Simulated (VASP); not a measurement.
Mg2Si (antifluorite) is relaxed at rising pressure, each step from the one before. Symmetry mostly holds the structure type, and other phases were not tried. The mesh follows the cell, and a change of mesh leaves a small step in the series.

Given:

```xyz
3
Lattice="0.0000 3.1252 3.1252 3.1252 0.0000 3.1252 3.1252 3.1252 0.0000" Properties=species:S:1:pos:R:3 pbc="T T T"
Mg     1.5626     1.5626     1.5626
Mg     4.6878     4.6878     4.6878
Si     0.0000     0.0000     0.0000
```

These are LDA (Ceperley-Alder, Perdew-Zunger), VASP's LDA PAW potentials (set 64) (plane waves; VASP) values and carry that method's errors. Run with 500 eV cut-off, Γ-centred meshes as listed, Gaussian smearing of 0.050 eV at 0 GPa and first-order Methfessel-Paxton smearing of 0.1 eV at all higher pressures, potentials Mg Si.

| P (GPa) | V (Å³/atom) | H − H(0) (eV/atom) | space group | k-mesh |
|---|---|---|---|---|
| 0 | 20.35 | 0.000 | Fm-3m | 6×6×6 |
| 5 | (withheld) | (withheld) | Fm-3m | 9×9×9 |
| 10 | 17.88 | 1.179 | Fm-3m | 9×9×9 |
| 20 | 16.41 | 2.246 | Fm-3m | 9×9×9 |
| 30 | (withheld) | (withheld) | Fm-3m | 9×9×9 |
| 45 | 14.15 | 4.611 | Fm-3m | 10×10×10 |

Q: What belongs in the gaps?

A: 
- 30, V (Å³/atom): 15.33
- 30, H − H(0) (eV/atom): 3.234
- 5, V (Å³/atom): 18.92
- 5, H − H(0) (eV/atom): 0.605

Pressures at which the relaxation failed are left out.

The compound is Mg2Si in the antifluorite structure.
